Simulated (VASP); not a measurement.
# Pt2Rh (P4_2/mnm) in VASP: further runs

One crystal, Pt2Rh, is run at these levels: PBE; tasks: single point.

Program: VASP 6.6.1. These are calculated values, not measurements. Logs are shortened: lines on timing, memory, paths and dates and some standing lists are left out, and cuts for length are marked.

## Step 1: The crystal as given

The structure is tetragonal, space group P4_2/mnm (No. 136). The conventional cell has a = 5.201 Å, b = 5.201 Å, c = 3.647 Å, α = 90.00°, β = 90.00°, γ = 90.00°. Rh (site symmetry mmm) has 6 Pt at 2.26 to 2.31 Å as nearest neighbours. Around Pt (site symmetry m2m) lie 3 Rh at 2.26 to 2.31 Å.

The cell was built by a generator and needn't be a form met in nature.

## Step 2: Single point, PBE

File INCAR:

```
PREC = Accurate ; ENCUT = 520
EDIFF = 1E-7 ; ISMEAR = -1
SIGMA = 0.1 ; LREAL = False
LASPH = True ; NELM = 60
ALGO = Fast ; ISIF = 2
LWAVE = False ; LCHARG = False
GGA = PE ; NBANDS = 44
```

File KPOINTS:

```
regular mesh
0
Gamma
  4 4 5
```

File POSCAR:

```
Pt2Rh
1.0
    5.2009930000      0.0000000000      0.0000000000
    0.0000000000      5.2009930000      0.0000000000
    0.0000000000      0.0000000000      3.6465020000
Rh Pt
2 4
Direct
    0.0000000000      0.0000000000      0.0000000000
    0.5000000000      0.5000000000      0.5000000000
    0.3077000000      0.3077000000      0.0000000000
    0.1923000000      0.8077000000      0.5000000000
    0.6923000000      0.6923000000      0.0000000000
    0.8077000000      0.1923000000      0.5000000000
```

Potentials or basis: VASP PAW PBE potentials, release 64 (Rh_pv, Pt).

Launch:

```
$ cat potpaw_PBE.64/Rh_pv/POTCAR potpaw_PBE.64/Pt/POTCAR > POTCAR
$ mpirun -np 1 vasp_std > vasp.out
```

OUTCAR:

```text
PREC = Accurate
   ENCUT = 520
   EDIFF = 1E-7
   ISMEAR = -1
   LREAL = False
   LASPH = True
   NELM = 60
   ISIF = 2
   GGA = PE

 ion  position               nearest neighbor table
   1  0.000  0.000  0.000-   3 2.26   5 2.26   4 2.31   6 2.31   4 2.31   6 2.31
   2  0.500  0.500  0.500-   4 2.26   6 2.26   5 2.31   3 2.31   3 2.31   5 2.31
   3  0.308  0.308  0.000-   1 2.26   2 2.31   2 2.31   5 2.83   6 3.23   4 3.23   4 3.23   6 3.23
                             4 3.23   4 3.23   6 3.23   6 3.23
   4  0.192  0.808  0.500-   2 2.26   1 2.31   1 2.31   6 2.83   3 3.23   5 3.23   3 3.23   5 3.23
                             3 3.23   3 3.23   5 3.23   5 3.23
   5  0.692  0.692  0.000-   1 2.26   2 2.31   2 2.31   3 2.83   6 3.23   4 3.23   4 3.23   6 3.23
                             6 3.23   6 3.23   4 3.23   4 3.23
   6  0.808  0.192  0.500-   2 2.26   1 2.31   1 2.31   4 2.83   5 3.23   3 3.23   3 3.23   5 3.23
                             5 3.23   5 3.23   3 3.23   3 3.23

  LATTYP: Found a simple tetragonal cell.
 ALAT       =     5.2009930000
 C/A-ratio  =     0.7011164983

  Lattice vectors:

 A1 = (   5.2009930000,   0.0000000000,   0.0000000000)
 A2 = (   0.0000000000,   5.2009930000,   0.0000000000)
 A3 = (   0.0000000000,   0.0000000000,   3.6465020000)

Analysis of symmetry for initial positions (statically):
=====================================================================
 Subroutine PRICEL returns:
 Original cell was already a primitive cell.

 Routine SETGRP: Setting up the symmetry group for a
 simple tetragonal supercell.

 Subroutine GETGRP returns: Found 16 space group operations
 (whereof  8 operations were pure point group operations)
 out of a pool of 16 trial point group operations.

The static configuration has the point symmetry D_2h.
 The point group associated with its full space group is D_4h.

Analysis of symmetry for dynamics (positions and initial velocities):
=====================================================================
 Subroutine PRICEL returns:
 Original cell was already a primitive cell.

 Routine SETGRP: Setting up the symmetry group for a
 simple tetragonal supercell.

 Subroutine GETGRP returns: Found 16 space group operations
 (whereof  8 operations were pure point group operations)
 out of a pool of 16 trial point group operations.

The dynamic configuration has the point symmetry D_2h.
 The point group associated with its full space group is D_4h.

 Subroutine INISYM returns: Found 16 space group operations
 (whereof  8 operations are pure point group operations),
 and found     1 'primitive' translations

[... 100 lines left out ...]
   NFREE  =      0    steps in history (QN), initial steepest desc. (CG)
   ISIF   =      2    stress and relaxation
   ISYM   =      2    0-nonsym 1-usesym 2-fastsym
   POTIM  = 0.5000    time-step for ionic-motion
   TEBEG  =    0.0;   TEEND  =   0.0 temperature during run
   PSTRESS=    0.0 pullay stress
   NELECT =      70.0000    total number of electrons
   NUPDOWN=      -1.0000    fix difference up-down
   EMIN   =  10.00;   EMAX   =-10.00  energy-range for DOS
   EFERMI =   0.00;   METHOD = LEGACY
   ISMEAR =    -1;   SIGMA  =   0.10  broadening in eV -4-tet -1-fermi 0-gaus
   EFERMI_NEDOS =   21; number of points for ismear=-14 and -15
   IALGO  =     68    algorithm
   IMIX   =      4    mixing-type and parameters
     AMIX     =   0.40;   BMIX     =  1.00
     AMIX_MAG =   1.60;   BMIX_MAG =  1.00
  volume/ion in A,a.u.               =      16.44       110.94
  Fermi-wavevector in a.u.,A,eV,Ry     =   1.460241  2.759455 29.011751  2.132304
  Thomas-Fermi vector in A             =   2.576714
   LORBIT       =      0    0 simple, 1 ext, 2 COOP (PROOUT), +10 PAW based schemes
   GGA     = PE    functional components
   LHFCALC =     F    Hartree Fock is set to
   AEXX    =    0.0000 exact exchange contribution
   IVDW    =     0    specifies the selected vdW correction
   LEPSILON=     F    determine dielectric tensor
   LRPA    =     F    only Hartree local field effects (RPA)
 non-spin polarized calculation
 RMM-DIIS sequential band-by-band and
  energy-cutoff  :      520.00
  volume of cell :       98.64
 maximum number of plane-waves:      2697
 NGX is ok and might be reduce to    40
   NGX = 19   NGY = 19   NGZ = 13

 number of electron      70.0000010 magnetization

 Free energy of the ion-electron system (eV)
  ---------------------------------------------------
  ext. energy  EPLUGINS =         0.00000000
  ---------------------------------------------------
  free energy    TOTEN  =       -28.52797189 eV

  energy without entropy =      -28.25120686  energy(sigma->0) =      -28.38958938

 E-fermi :   9.6768     XC(G=0): -12.6295

 val. band max:        9.6754930665   @ k =   0.5000   0.0000   0.0000
 cond. band min:       9.6772922025   @ k =   0.2500   0.2500   0.0000
 fundamental gap:      0.0017991360
 Fermi energy:         9.6768421622

 k-point     1 :       0.0000    0.0000    0.0000
  band No.  band energies     occupation
      1     -37.9446      2.00000
      2     -37.9269      2.00000
      3     -37.9236      2.00000
      4     -37.9236      2.00000
      5     -37.6948      2.00000
      6     -37.6948      2.00000
[... 835 lines left out ...]
     43      13.9699      0.00000
     44      13.9699      0.00000

------------------------ aborting loop because EDIFF is reached ----------------------------------------

  FORCE on cell =-STRESS in cart. coord.  units (eV):
  Direction    XX          YY          ZZ          XY          YZ          ZX
  --------------------------------------------------------------------------------------
  -------------------------------------------------------------------------------------
  Total       34.0069380     34.0069380     46.3912927      0.0000000      0.0000000      0.0000000
  in kB      552.3687707    552.3687707    753.5256883      0.0000000      0.0000000      0.0000000
  external PRESSURE =     619.4210765 kB  Pullay stress =       0.0000000 kB

 VOLUME and BASIS-vectors are now :
 -----------------------------------------------------------------------------
  energy-cutoff  :      520.00
  volume of cell :       98.64
      direct lattice vectors                 reciprocal lattice vectors
     5.200993000  0.000000000  0.000000000     0.192270976  0.000000000  0.000000000
     0.000000000  5.200993000  0.000000000     0.000000000  0.192270976  0.000000000
     0.000000000  0.000000000  3.646502000     0.000000000  0.000000000  0.274235418

 POSITION                                       TOTAL-FORCE (eV/Angst)
 -----------------------------------------------------------------------------------
      0.00000      0.00000      0.00000         0.000000      0.000000     -0.000000
      2.60050      2.60050      1.82325         0.000000      0.000000     -0.000000
      1.60035      1.60035      0.00000        -0.621905     -0.621905      0.000000
      1.00015      4.20084      1.82325         0.621905     -0.621905     -0.000000
      3.60065      3.60065      0.00000         0.621905      0.621905     -0.000000
      4.20084      1.00015      1.82325        -0.621905      0.621905     -0.000000
 -----------------------------------------------------------------------------------
    total drift:                                0.000000     -0.000000     -0.000000

  FREE ENERGIE OF THE ION-ELECTRON SYSTEM (eV)
  ---------------------------------------------------
  free  energy   TOTEN  =       -28.5279718905 eV

  energy  without entropy=      -28.2512068610  energy(sigma->0) =      -28.38958938
```

OSZICAR:

```text
N       E                     dE             d eps       ncg     rms          rms(c)
DAV:   1     0.657613270660E+03    0.65761E+03   -0.39417E+04  1712   0.162E+03
DAV:   2    -0.413116741917E+01   -0.66174E+03   -0.63711E+03  1736   0.435E+02
DAV:   3    -0.297329910745E+02   -0.25602E+02   -0.24678E+02  1792   0.842E+01
DAV:   4    -0.301622933829E+02   -0.42930E+00   -0.42793E+00  1652   0.103E+01
DAV:   5    -0.301683062935E+02   -0.60129E-02   -0.60126E-02  1656   0.135E+00    0.373E+01
RMM:   6    -0.288132221154E+02    0.13551E+01   -0.29823E+00  1584   0.975E+00    0.203E+01
RMM:   7    -0.289762864457E+02   -0.16306E+00   -0.22812E+00  1586   0.709E+00    0.778E+00
RMM:   8    -0.285441730466E+02    0.43211E+00   -0.10328E+00  1603   0.567E+00    0.223E+00
RMM:   9    -0.285283818920E+02    0.15791E-01   -0.11587E-01  1665   0.185E+00    0.350E-01
RMM:  10    -0.285278492768E+02    0.53262E-03   -0.75320E-03  1668   0.447E-01    0.133E-01
RMM:  11    -0.285279719284E+02   -0.12265E-03   -0.15852E-03  1735   0.180E-01    0.537E-02
RMM:  12    -0.285279749534E+02   -0.30250E-05   -0.58214E-04  1696   0.109E-01    0.462E-02
RMM:  13    -0.285279705847E+02    0.43687E-05   -0.11527E-04  1852   0.543E-02    0.129E-02
RMM:  14    -0.285279715061E+02   -0.92136E-06   -0.27092E-05  1763   0.228E-02    0.770E-03
RMM:  15    -0.285279716015E+02   -0.95354E-07   -0.45619E-06  1893   0.100E-02    0.154E-03
RMM:  16    -0.285279718669E+02   -0.26542E-06   -0.11366E-06  1386   0.445E-03    0.143E-03
RMM:  17    -0.285279718905E+02   -0.23619E-07   -0.15675E-07   917   0.200E-03
   1 F= -.28527972E+02 E0= -.28389589E+02  d E =-.276765E+00
```

stdout:

```text
POSCAR found type information on POSCAR RhPt
 POSCAR found :  2 types and       6 ions
 scaLAPACK will be used
 LDA part: xc-table for (Slater+PW92), standard interpolation
 POSCAR, INCAR and KPOINTS ok, starting setup
 FFT: planning ... GRIDC
 FFT: planning ... GRID_SOFT
 FFT: planning ... GRID
 WAVECAR not read
 entering main loop
```

It took 39 s on 1 thread of Intel Xeon 6975P-C (Granite Rapids), shared host; peak memory 0.23 GiB.

Results:

| Quantity | Value |
| --- | --- |
| Free energy | -28.5280 eV |
| Pressure | 61.9 GPa |
| Largest force | 0.880 eV/Å |
| Band gap on the k mesh | none (metal or under the smearing width) |

Forces in eV/Å, atoms in the order of the input:
```
Rh   0.000  0.000  0.000
Rh   0.000  0.000  0.000
Pt  -0.622 -0.622  0.000
Pt   0.622 -0.622  0.000
Pt   0.622  0.622  0.000
Pt  -0.622  0.622  0.000
```

Caveat: the pressure on the cell as given is tens of GPa. The run has no spin-orbit coupling, so splittings on Pt are missing.

## Step 3: Single point, PBE

File INCAR:

```
  PREC = Accurate
  ENCUT = 520
  EDIFF = 1E-6
  ISMEAR = -1
  SIGMA = 0.001
  LREAL = False
  LASPH = True
  NELM = 60
  ALGO = Normal
  ISIF = 2
  LWAVE = False
  LCHARG = False
  GGA = PE
  NBANDS = 44
```

File KPOINTS:

```
Automatic mesh
0
Gamma
  4 4 5
```

POSCAR is that of step 2.

Potentials or basis: VASP PAW PBE potentials, release 64 (Rh_pv, Pt).

Launch:

```
$ cat potpaw_PBE.64/Rh_pv/POTCAR potpaw_PBE.64/Pt/POTCAR > POTCAR
$ mpirun -np 1 vasp_std > vasp.out
```

Run time: 30 s. Hardware: 1 thread of Intel Xeon 6975P-C (Granite Rapids), shared host; peak memory 0.23 GiB.

The run converged. Its results:

- Free energy: -28.3890 eV
- Pressure: 61.6 GPa
- Largest force: 0.853 eV/Å
- Band gap on the k mesh: none (metal or under the smearing width)

Forces on the atoms (eV/Å):
```
Rh   0.000  0.000  0.000
Rh   0.000  0.000  0.000
Pt  -0.603 -0.603  0.000
Pt   0.603 -0.603  0.000
Pt   0.603  0.603  0.000
Pt  -0.603  0.603  0.000
```

Stress tensor (GPa, compression positive):
```
55.02  0.00  0.00
 0.00 55.02  0.00
 0.00  0.00 74.79
```

Levels at points of the mesh, in eV from the Fermi level:
```tsv
k point	band 31	band 32	band 33	band 34	band 35	band 36	band 37	band 38	band 39	band 40
(0.00, 0.00, 0.00)	-0.85	-0.85	-0.50	0.19	1.11	1.18	1.18	1.57	1.57	1.82
(0.50, 0.00, 0.00)	-0.41	-0.41	-0.40	-0.40	0.00	0.00	0.47	0.47	2.54	2.54
(0.50, 0.50, 0.00)	-1.20	-1.20	-0.72	-0.72	-0.17	-0.17	1.38	1.38	1.48	1.48
```

Caveat: the pressure on the cell as given is tens of GPa.
